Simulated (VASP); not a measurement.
Consider the following.

```xyz
3
Lattice="1.6780 -2.9064 0.0000 1.6780 2.9064 0.0000 0.0000 0.0000 5.7072" Properties=species:S:1:pos:R:3 pbc="T T T"
Ti     0.0000     0.0000     5.7072
S      1.6780     0.9688     1.3672
S      1.6780    -0.9688     4.3400
```

These are SCAN meta-GGA, VASP's PBE PAW potentials (set 64) (plane waves; VASP) values and carry that method's errors. Settings: 520 eV cut-off, 8×8×4 Γ-centred mesh, Gaussian smearing of 0.050 eV, potentials Ti_sv S.

The ions and cell shape at fixed volume are relaxed. What does this cell relax into?

```xyz
3
Lattice="1.6950 -2.9358 0.0000 1.6950 2.9358 0.0000 0.0000 0.0000 5.5935" Properties=species:S:1:pos:R:3 pbc="T T T"
Ti     0.0000     0.0000     0.0000
S      1.6950     0.9786     1.4010
S      1.6950    -0.9786     4.1925
```
Space group P-3m1 (164), at a tolerance of 0.03 Å.

How much energy does the relaxation gain?

The energy (σ→0) changes by -16.2 meV/atom, in 7 ionic steps.

The compound is TiS2 in the 1T layered structure. This cell is one point of a volume scan, at 0.94 of the reference volume. Symmetry was kept, so distortions that lower it aren't found.
